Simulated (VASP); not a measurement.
# C₂H₅Br: free-energy profile by metadynamics

C₂H₅Br, molecule in box, 8 atoms in the cell. PBE, metadynamics on a machine-learned force field; PAW potentials C, Br, H (PBE set).

Temperature (K): 300; Time in all (ps): 100; Hill height (kT): 0.25; Hill width (share of the path): 0.03; Time between hills (fs): 200; Walls at the ends of the path: hills; Force field (from an earlier run): trained on the fly.

## Input

INCAR.step1:
```
SYSTEM = H5C2Br
ANDERSEN_PROB = 0.014
ENCUT = 400
HILLS_BIN = 286
HILLS_H = 0.0065
HILLS_W = 0.072
IBRION = 0
ISIF = 2
ISMEAR = 0
ISYM = 0
LCHARG = .FALSE.
LWAVE = .FALSE.
MDALGO = 1
ML_LMLFF = .TRUE.
ML_MODE = run
ML_OUTBLOCK = 10
NSW = 35710
NWRITE = 0
POTIM = 0.7
PREC = Normal
RANDOM_SEED = 512279 0 0
SIGMA = 0.05
TEBEG = 300
```

INCAR.step2, as INCAR.step1 but for:
```
- RANDOM_SEED = 512279 0 0
+ RANDOM_SEED = 533697 0 0
```

INCAR.step3 to INCAR.step4 change the same tag again: RANDOM_SEED = 893277 0 0, 42368 0 0.

KPOINTS:
```
k-points
0
Gamma
  1 1 1
```

ICONST:
```
T 5 1 2 3 5
T 5 1 2 3 7
```

PENALTYPOT:
```
-1.6131 1.68 0.1204
1.6143 1.68 0.1204
-1.7817 1.68 0.1204
1.7829 1.68 0.1204
-1.9503 1.68 0.1204
1.9515 1.68 0.1204
-2.1189 1.68 0.1204
2.1201 1.68 0.1204
```

POSCAR.step1:
```
H5C2Br
   1.00000000000000
     9.0000000000000000    0.0000000000000000    0.0000000000000000
     0.0000000000000000    9.5000000000000000    0.0000000000000000
     0.0000000000000000    0.0000000000000000    8.5000000000000000
  C               Br              H
     2     1     5
Direct
  0.5550027700    0.5592936200    0.5607466700
  0.4362722900    0.4731860900    0.4756081900
  0.5331797900    0.3270675900    0.3667779400
  0.6226202000    0.6066711000    0.4689026800
  0.6210067200    0.4930898300    0.6422256500
  0.5017958900    0.6427104600    0.6276897900
  0.3899822500    0.5346162400    0.3796253500
  0.3495779100    0.4193275400    0.5511889000
```

Commands (each step's output is kept before the next begins):
```
cat potpaw_PBE.64/C/POTCAR potpaw_PBE.64/Br/POTCAR potpaw_PBE.64/H/POTCAR > POTCAR
cp ../ML_FF ML_FF
# POSCAR: frame 29 of ../XDATCAR.path
cp INCAR.step1 INCAR
cp POSCAR.step1 POSCAR
mpirun -np 4 vasp_gam > vasp.out
cp CONTCAR POSCAR
cp HILLSPOT PENALTYPOT
cp INCAR.step2 INCAR
mpirun -np 4 vasp_gam > vasp.out
cp CONTCAR POSCAR
cp HILLSPOT PENALTYPOT
cp INCAR.step3 INCAR
mpirun -np 4 vasp_gam > vasp.out
cp CONTCAR POSCAR
cp HILLSPOT PENALTYPOT
cp INCAR.step4 INCAR
mpirun -np 4 vasp_gam > vasp.out
```

## Result

- Free-energy barrier (eV): 0.126
- Highest less lowest point of the profile (eV): 0.126
- Lowest point at: -0.99
- Standard error (eV): 0.018
- Barrier from the other side (eV): 0.123
- Free energy of the end less the start (eV): 0.003
- Sampled time (ps): 100.0
- Mean temperature (K): 299
- Hills: 496
- Passages between the ends: 75

Free energy along the coordinate:

| Coordinate (rad) | Free energy (eV) |
|---|---|
| -1.204 | 0.013 |
| -1.011 | 0.000 |
| -0.818 | 0.026 |
| -0.626 | 0.047 |
| -0.433 | 0.077 |
| -0.240 | 0.108 |
| -0.048 | 0.125 |
| 0.145 | 0.124 |
| 0.338 | 0.094 |
| 0.530 | 0.070 |
| 0.723 | 0.036 |
| 0.916 | 0.007 |
| 1.109 | 0.012 |

Reaction coordinate: torsion H5-C1-C2-Br3.

ICONST:
```
T 5 1 2 3 5
T 5 1 2 3 7
```

HILLSPOT:
```
-1.61310   1.68000   0.12040
   1.61430   1.68000   0.12040
  -1.78170   1.68000   0.12040
   1.78290   1.68000   0.12040
  -1.95030   1.68000   0.12040
   1.95150   1.68000   0.12040
  -2.11890   1.68000   0.12040
   2.12010   1.68000   0.12040
  -1.05298   0.00650   0.07200
  -1.01753   0.00650   0.07200
  -0.99479   0.00650   0.07200
  -1.13981   0.00650   0.07200
[... 487 further lines ...]
   0.71422   0.00650   0.07200
   0.89965   0.00650   0.07200
   0.31868   0.00650   0.07200
   1.29406   0.00650   0.07200
   1.35159   0.00650   0.07200
```

HILLSPOT.step1:
```
-1.61310   1.68000   0.12040
   1.61430   1.68000   0.12040
  -1.78170   1.68000   0.12040
   1.78290   1.68000   0.12040
  -1.95030   1.68000   0.12040
   1.95150   1.68000   0.12040
  -2.11890   1.68000   0.12040
   2.12010   1.68000   0.12040
  -1.05298   0.00650   0.07200
  -1.01753   0.00650   0.07200
  -0.99479   0.00650   0.07200
  -1.13981   0.00650   0.07200
[... 115 further lines ...]
  -0.97097   0.00650   0.07200
  -1.18645   0.00650   0.07200
  -0.97373   0.00650   0.07200
  -0.86657   0.00650   0.07200
  -0.35592   0.00650   0.07200
```

HILLSPOT.step2:
```
-1.61310   1.68000   0.12040
   1.61430   1.68000   0.12040
  -1.78170   1.68000   0.12040
   1.78290   1.68000   0.12040
  -1.95030   1.68000   0.12040
   1.95150   1.68000   0.12040
  -2.11890   1.68000   0.12040
   2.12010   1.68000   0.12040
  -1.05298   0.00650   0.07200
  -1.01753   0.00650   0.07200
  -0.99479   0.00650   0.07200
  -1.13981   0.00650   0.07200
[... 239 further lines ...]
  -0.27120   0.00650   0.07200
  -0.29675   0.00650   0.07200
  -1.26241   0.00650   0.07200
  -0.51839   0.00650   0.07200
  -0.07217   0.00650   0.07200
```

HILLSPOT.step3:
```
-1.61310   1.68000   0.12040
   1.61430   1.68000   0.12040
  -1.78170   1.68000   0.12040
   1.78290   1.68000   0.12040
  -1.95030   1.68000   0.12040
   1.95150   1.68000   0.12040
  -2.11890   1.68000   0.12040
   2.12010   1.68000   0.12040
  -1.05298   0.00650   0.07200
  -1.01753   0.00650   0.07200
  -0.99479   0.00650   0.07200
  -1.13981   0.00650   0.07200
[... 363 further lines ...]
   0.85099   0.00650   0.07200
   1.15212   0.00650   0.07200
   0.92899   0.00650   0.07200
   0.20818   0.00650   0.07200
  -0.25916   0.00650   0.07200
```

REPORT:
```
MDALGO =   1
         ANDERSEN_PROB =  0.01400000
               SCALING =       0
                 CNEXP =     9.000   14.000
             HILLS_BIN =         286
               HILLS_H =  0.00650000
               HILLS_W =  0.07200000
       HILLS_MAXSTRIDE =      1
          HILLS_STRIDE =  1.50000000
      HILLS_VARIABLE_W =           F
           RANDOM_SEED =             42368                0                0

   original number of atomic DOF:         21
   number of independent constraints:      0
   number of active DOF:                  21

========================================
         MD step No.      10
========================================

  >Monit_coord
   mc> T         -0.38141

  >Energies
                    E_tot             E_pot             E_kin               EPS                ES
   e_b>   -0.37783874E+02   -0.38098249E+02    0.31437513E+00    0.00000000E+00    0.00000000E+00

  >Metadynamics
   fic_p>  -0.38141

  >Temperature
               T_sim     T_inst
   tmprt>    300.000    347.443

  >Thermostat, num. of collisions:                0

           RANDOM_SEED =             42368              620                0

[... 3569 further written steps ...]

========================================
         MD step No.   35710
========================================

  >Monit_coord
   mc> T          0.77800

  >Energies
                    E_tot             E_pot             E_kin               EPS                ES
   e_b>   -0.38048767E+02   -0.38245813E+02    0.19704603E+00    0.00000000E+00    0.00000000E+00

  >Metadynamics
   fic_p>   0.77800

  >Temperature
               T_sim     T_inst
   tmprt>    300.000    217.772

  >Thermostat, num. of collisions:                0

           RANDOM_SEED =             42368           214020                2
```

REPORT.step1:
```
MDALGO =   1
         ANDERSEN_PROB =  0.01400000
               SCALING =       0
                 CNEXP =     9.000   14.000
             HILLS_BIN =         286
               HILLS_H =  0.00650000
               HILLS_W =  0.07200000
       HILLS_MAXSTRIDE =      1
          HILLS_STRIDE =  1.50000000
      HILLS_VARIABLE_W =           F
           RANDOM_SEED =            512279                0                0

   original number of atomic DOF:         21
   number of independent constraints:      0
   number of active DOF:                  21

  Atomic velocities initialized by STEP_tb

========================================
         MD step No.      10
========================================

  >Monit_coord
   mc> T         -1.01135

  >Energies
                    E_tot             E_pot             E_kin               EPS                ES
   e_b>   -0.37930856E+02   -0.38173663E+02    0.24280667E+00    0.00000000E+00    0.00000000E+00

  >Metadynamics
   fic_p>  -1.01135

  >Temperature
               T_sim     T_inst
   tmprt>    300.000    268.346

  >Thermostat, num. of collisions:                0

           RANDOM_SEED =            512279              660                0

[... 3569 further written steps ...]

========================================
         MD step No.   35710
========================================

  >Monit_coord
   mc> T         -1.09951

  >Energies
                    E_tot             E_pot             E_kin               EPS                ES
   e_b>   -0.38013406E+02   -0.38231410E+02    0.21800388E+00    0.00000000E+00    0.00000000E+00

  >Metadynamics
   fic_p>  -1.09951

  >Temperature
               T_sim     T_inst
   tmprt>    300.000    240.935

  >Thermostat, num. of collisions:                0

           RANDOM_SEED =            512279           214060                2
```

REPORT.step2:
```
MDALGO =   1
         ANDERSEN_PROB =  0.01400000
               SCALING =       0
                 CNEXP =     9.000   14.000
             HILLS_BIN =         286
               HILLS_H =  0.00650000
               HILLS_W =  0.07200000
       HILLS_MAXSTRIDE =      1
          HILLS_STRIDE =  1.50000000
      HILLS_VARIABLE_W =           F
           RANDOM_SEED =            533697                0                0

   original number of atomic DOF:         21
   number of independent constraints:      0
   number of active DOF:                  21

========================================
         MD step No.      10
========================================

  >Monit_coord
   mc> T         -1.10414

  >Energies
                    E_tot             E_pot             E_kin               EPS                ES
   e_b>   -0.38021165E+02   -0.38325495E+02    0.30433025E+00    0.00000000E+00    0.00000000E+00

  >Metadynamics
   fic_p>  -1.10414

  >Temperature
               T_sim     T_inst
   tmprt>    300.000    336.341

  >Thermostat, num. of collisions:                0

           RANDOM_SEED =            533697              620                0

[... 3569 further written steps ...]

========================================
         MD step No.   35710
========================================

  >Monit_coord
   mc> T         -1.25360

  >Energies
                    E_tot             E_pot             E_kin               EPS                ES
   e_b>   -0.37807331E+02   -0.38179793E+02    0.37246242E+00    0.00000000E+00    0.00000000E+00

  >Metadynamics
   fic_p>  -1.25360

  >Temperature
               T_sim     T_inst
   tmprt>    300.000    411.640

  >Thermostat, num. of collisions:                0

           RANDOM_SEED =            533697           214020                2
```

REPORT.step3:
```
MDALGO =   1
         ANDERSEN_PROB =  0.01400000
               SCALING =       0
                 CNEXP =     9.000   14.000
             HILLS_BIN =         286
               HILLS_H =  0.00650000
               HILLS_W =  0.07200000
       HILLS_MAXSTRIDE =      1
          HILLS_STRIDE =  1.50000000
      HILLS_VARIABLE_W =           F
           RANDOM_SEED =            893277                0                0

   original number of atomic DOF:         21
   number of independent constraints:      0
   number of active DOF:                  21

========================================
         MD step No.      10
========================================

  >Monit_coord
   mc> T         -1.29181

  >Energies
                    E_tot             E_pot             E_kin               EPS                ES
   e_b>   -0.37808296E+02   -0.38070320E+02    0.26202403E+00    0.00000000E+00    0.00000000E+00

  >Metadynamics
   fic_p>  -1.29181

  >Temperature
               T_sim     T_inst
   tmprt>    300.000    289.585

  >Thermostat, num. of collisions:                0

           RANDOM_SEED =            893277              620                0

[... 3569 further written steps ...]

========================================
         MD step No.   35710
========================================

  >Monit_coord
   mc> T         -0.37967

  >Energies
                    E_tot             E_pot             E_kin               EPS                ES
   e_b>   -0.37752490E+02   -0.38072982E+02    0.32049257E+00    0.00000000E+00    0.00000000E+00

  >Metadynamics
   fic_p>  -0.37967

  >Temperature
               T_sim     T_inst
   tmprt>    300.000    354.204

  >Thermostat, num. of collisions:                0

           RANDOM_SEED =            893277           214020                2
```

Limits: ML_FF is the force field of an earlier training run on this subject; XDATCAR.path is a slow pass along the coordinate on that force field; the nuclei move classically; forces come from a force field fitted to DFT on this subject alone.

VASP 6.6.1 took 138 s on 4 cores (Intel Xeon 6975P-C (Granite Rapids)), a shared host.
